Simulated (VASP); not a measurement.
VASP ran on this input.

### INCAR
```
SYSTEM = Nb
PREC = Accurate
ENCUT = 400
EDIFF = 1E-6
NELM = 40
ALGO = Normal
LREAL = .FALSE.
LASPH = .TRUE.
ISMEAR = 1
SIGMA = 0.1
GGA = PE
LMAXMIX = 4
LWAVE = .FALSE.
LCHARG = .FALSE.
ISIF = 2
```

File KPOINTS:
```
Automatic mesh
0
Gamma
12 12 12
0 0 0
```

**POSCAR**
```
Nb
1
   -1.6500000000     1.6500000000     1.6500000000
    1.6500000000    -1.6500000000     1.6500000000
    1.6500000000     1.6500000000    -1.6500000000
Nb
2
Direct
  0.0000000000   0.0000000000   0.0000000000
  0.0000000000   0.0000000000   0.0000000000
```

POTCAR, in this order: Nb_sv (PBE.64 set). Program: vasp_std.

Q: Does this input run properly? What does VASP do?

A: There is a fault: one atom is typed twice, on or next to the same site. VASP stops with an error: VERY BAD NEWS! internal error in subroutine LATTYP: Cellvolume is zero ! -3 ----> I REFUSE TO CONTINUE WITH THIS SICK JOB ... BYE!!! <----

File standard output:
```
 POSCAR found type information on POSCAR Nb
 POSCAR found :  1 types and       2 ions
 Reading from existing POTCAR
 Reading from existing POTCAR
 LDA part: xc-table for (Slater+PW92), standard interpolation

 -----------------------------------------------------------------------------
|                                                                             |
|           W    W    AA    RRRRR   N    N  II  N    N   GGGG   !!!           |
|           W    W   A  A   R    R  NN   N  II  NN   N  G    G  !!!           |
|           W    W  A    A  R    R  N N  N  II  N N  N  G       !!!           |
|           W WW W  AAAAAA  RRRRR   N  N N  II  N  N N  G  GGG   !            |
|           WW  WW  A    A  R   R   N   NN  II  N   NN  G    G                |
|           W    W  A    A  R    R  N    N  II  N    N   GGGG   !!!           |
|                                                                             |
|     The distance between some ions is very small. Please check the          |
|     nearest-neighbor list in the OUTCAR file.                               |
|     I HOPE YOU KNOW WHAT YOU ARE DOING!                                     |
|                                                                             |
 -----------------------------------------------------------------------------

 -----------------------------------------------------------------------------
|                                                                             |
|     EEEEEEE  RRRRRR   RRRRRR   OOOOOOO  RRRRRR      ###     ###     ###     |
|     E        R     R  R     R  O     O  R     R     ###     ###     ###     |
|     E        R     R  R     R  O     O  R     R     ###     ###     ###     |
|     EEEEE    RRRRRR   RRRRRR   O     O  RRRRRR       #       #       #      |
|     E        R   R    R   R    O     O  R   R                               |
|     E        R    R   R    R   O     O  R    R      ###     ###     ###     |
|     EEEEEEE  R     R  R     R  OOOOOOO  R     R     ###     ###     ###     |
|                                                                             |
|     VERY BAD NEWS! internal error in subroutine LATTYP: Cellvolume is       |
|     zero ! -3                                                               |
|                                                                             |
|       ---->  I REFUSE TO CONTINUE WITH THIS SICK JOB ... BYE!!! <----       |
|                                                                             |
 -----------------------------------------------------------------------------
```

To mend it, correct POSCAR.
### POSCAR
```
Nb
1
   -1.6500000000     1.6500000000     1.6500000000
    1.6500000000    -1.6500000000     1.6500000000
    1.6500000000     1.6500000000    -1.6500000000
Nb
1
Direct
  0.0000000000   0.0000000000   0.0000000000
```
The mended run (PBE GGA, plane waves, VASP's PBE PAW potentials (set 64)) converges, and its OSZICAR ends with
```
   1 F= -.10225359E+02 E0= -.10225645E+02  d E =0.856554E-03
```

The compound is Nb in the bcc structure. The cell was not relaxed at this level.
